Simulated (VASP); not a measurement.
OSZICAR of a VASP run on FePd (L1_0):

OSZICAR:
```
       N       E                     dE             d eps       ncg     rms          rms(c)
DAV:   1     0.752801781092E+02    0.75280E+02   -0.74963E+03  8896   0.110E+03
DAV:   2    -0.146713562673E+02   -0.89952E+02   -0.81449E+02  8512   0.231E+02
DAV:   3    -0.166695434458E+02   -0.19982E+01   -0.19694E+01 10745   0.439E+01
DAV:   4    -0.166931232928E+02   -0.23580E-01   -0.23574E-01  9910   0.394E+00
DAV:   5    -0.166939452724E+02   -0.82198E-03   -0.82196E-03 11369   0.810E-01    0.160E+01
DAV:   6    -0.191463413508E+02   -0.24524E+01   -0.21829E+01  9494   0.975E+01    0.311E+01
DAV:   7    -0.150464849998E+02    0.40999E+01   -0.13303E+01 10716   0.935E+01    0.760E+00
DAV:   8    -0.150242831590E+02    0.22202E-01   -0.52518E-01 10338   0.106E+01    0.406E+00
DAV:   9    -0.149669962971E+02    0.57287E-01   -0.10901E-01 11914   0.711E+00    0.166E+00
DAV:  10    -0.149494661379E+02    0.17530E-01   -0.44290E-02 12592   0.447E+00    0.585E-01
DAV:  11    -0.149494092801E+02    0.56858E-04   -0.31984E-03 11156   0.794E-01    0.219E-01
DAV:  12    -0.149494898159E+02   -0.80536E-04   -0.17626E-04 10387   0.150E-01    0.748E-02
DAV:  13    -0.149494946103E+02   -0.47944E-05   -0.61186E-05 10913   0.118E-01    0.431E-02
DAV:  14    -0.149494852845E+02    0.93257E-05   -0.62869E-06 10939   0.611E-02    0.168E-02
DAV:  15    -0.149494843283E+02    0.95625E-06   -0.70845E-07  5223   0.155E-02
   1 F= -.14949484E+02 E0= -.14949140E+02  d E =-.149495E+02  mag=     3.2517
       N       E                     dE             d eps       ncg     rms          rms(c)
DAV:   1    -0.149504587806E+02   -0.97350E-03   -0.15612E-02  8701   0.171E+00    0.249E-01
DAV:   2    -0.149494593557E+02    0.99942E-03   -0.31591E-03  9331   0.720E-01    0.137E-01
DAV:   3    -0.149494651683E+02   -0.58126E-05   -0.14679E-04 11569   0.269E-01    0.551E-02
DAV:   4    -0.149494563136E+02    0.88547E-05   -0.10356E-04 10424   0.281E-01    0.482E-02
DAV:   5    -0.149494481130E+02    0.82006E-05   -0.13880E-05 10997   0.982E-02    0.184E-02
DAV:   6    -0.149494471091E+02    0.10039E-05   -0.55486E-06 10188   0.234E-02    0.362E-03
DAV:   7    -0.149494471434E+02   -0.34353E-07   -0.40084E-07  4613   0.127E-02
   2 F= -.14949447E+02 E0= -.14949119E+02  d E =0.371848E-04  mag=     3.2484
       N       E                     dE             d eps       ncg     rms          rms(c)
DAV:   1    -0.149500197831E+02   -0.57267E-03   -0.81050E-03  8666   0.125E+00    0.179E-01
DAV:   2    -0.149495017559E+02    0.51803E-03   -0.16506E-03  9380   0.517E-01    0.991E-02
DAV:   3    -0.149495048239E+02   -0.30680E-05   -0.99505E-05 11496   0.231E-01    0.418E-02
DAV:   4    -0.149494972440E+02    0.75799E-05   -0.67243E-05 10419   0.226E-01    0.374E-02
DAV:   5    -0.149494919920E+02    0.52520E-05   -0.73710E-06 10374   0.712E-02    0.138E-02
DAV:   6    -0.149494900275E+02    0.19644E-05   -0.31273E-06  9564   0.182E-02    0.259E-03
DAV:   7    -0.149494900883E+02   -0.60817E-07   -0.26436E-07  4361   0.997E-03
   3 F= -.14949490E+02 E0= -.14949151E+02  d E =-.576009E-05  mag=     3.2506
```

Question: Which electronic solver shows in the log?

Answer: It is blocked Davidson (ALGO = Normal, or the opening steps of other solvers). The INCAR had ALGO = Normal.

Question: How was spin treated?

Answer: Collinear spin (ISPIN = 2): the summary line carries one mag value, 3.25 μB in the cell.

Question: Can the final energy be trusted as converged?

Answer: The calculation finished and met its thresholds. It stopped with EDIFF = 1E-6, NELM = 100, NSW = 60 and EDIFFG = -0.01 after 3 ionic steps (PBEsol GGA, plane waves, VASP's PBE PAW potentials (set 64)).

The compound is FePd in the L1_0 structure. This run relaxes it. Symmetry was kept, so distortions that lower it aren't found. The start is the result of an earlier pass.
